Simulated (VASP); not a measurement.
OSZICAR of a VASP run on Yb (fcc):

File OSZICAR:
```
       N       E                     dE             d eps       ncg     rms          rms(c)
DAV:   1     0.285792328586E+01    0.28579E+01   -0.44208E+03   792   0.856E+02
DAV:   2    -0.141442459495E+01   -0.42723E+01   -0.42705E+01   896   0.506E+01
DAV:   3    -0.144908458640E+01   -0.34660E-01   -0.34551E-01  1064   0.530E+00
DAV:   4    -0.144918558285E+01   -0.10100E-03   -0.10100E-03   984   0.230E-01
DAV:   5    -0.144918587732E+01   -0.29447E-06   -0.29460E-06  1096   0.962E-03    0.753E+00
DAV:   6    -0.145770111785E+01   -0.85152E-02   -0.11763E-03   928   0.323E-01    0.451E+00
DAV:   7    -0.146257863795E+01   -0.48775E-02   -0.25597E-03   968   0.502E-01    0.517E-02
DAV:   8    -0.146259257597E+01   -0.13938E-04   -0.60520E-05   880   0.765E-02    0.154E-02
DAV:   9    -0.146259555054E+01   -0.29746E-05   -0.64716E-06  1056   0.258E-02    0.353E-03
DAV:  10    -0.146259454491E+01    0.10056E-05   -0.24962E-06   784   0.125E-02    0.284E-03
DAV:  11    -0.146259460822E+01   -0.63316E-07   -0.79208E-08   416   0.259E-03
   1 F= -.14625946E+01 E0= -.14623930E+01  d E =-.146259E+01
       N       E                     dE             d eps       ncg     rms          rms(c)
DAV:   1    -0.147175744275E+01   -0.91629E-02   -0.14124E-01   752   0.316E+00    0.383E-01
DAV:   2    -0.146649898953E+01    0.52585E-02   -0.43323E-03   768   0.598E-01    0.222E-01
DAV:   3    -0.146403054963E+01    0.24684E-02   -0.60543E-03   864   0.635E-01    0.892E-02
DAV:   4    -0.146402184938E+01    0.87002E-05   -0.62908E-05   752   0.822E-02    0.572E-02
DAV:   5    -0.146401969501E+01    0.21544E-05   -0.15712E-05  1024   0.245E-02    0.523E-03
DAV:   6    -0.146401994122E+01   -0.24621E-06   -0.13338E-07   440   0.337E-03
   2 F= -.14640199E+01 E0= -.14638666E+01  d E =-.142533E-02
       N       E                     dE             d eps       ncg     rms          rms(c)
DAV:   1    -0.146931694695E+01   -0.52973E-02   -0.88837E-02   752   0.251E+00    0.303E-01
DAV:   2    -0.146600787072E+01    0.33091E-02   -0.27239E-03   768   0.477E-01    0.176E-01
DAV:   3    -0.146445678997E+01    0.15511E-02   -0.38152E-03   840   0.505E-01    0.719E-02
DAV:   4    -0.146445138589E+01    0.54041E-05   -0.43092E-05   752   0.671E-02    0.420E-02
DAV:   5    -0.146445121880E+01    0.16708E-06   -0.80198E-06  1008   0.172E-02
   3 F= -.14644512E+01 E0= -.14643246E+01  d E =-.185661E-02
```

**Question.** Which electronic solver shows in the log?

**Answer.** It is blocked Davidson (ALGO = Normal, or the opening steps of other solvers). The INCAR had ALGO = Normal.

**Question.** Can the final energy be trusted as converged?

**Answer.** The calculation finished and met its thresholds. It stopped with EDIFF = 1E-6, NELM = 100, NSW = 60 and EDIFFG = -0.01 after 3 ionic steps (PBE GGA, plane waves, VASP's PBE PAW potentials (set 64)). The 4f electrons are frozen in the core of the lanthanide potential, so the levels of the filled 4f shell are missing from the bands. Energy and stress use the plane-wave basis of the starting cell.

The crystal is elemental Yb in the fcc structure. This run relaxes it. Symmetry was kept, so distortions that lower it aren't found.
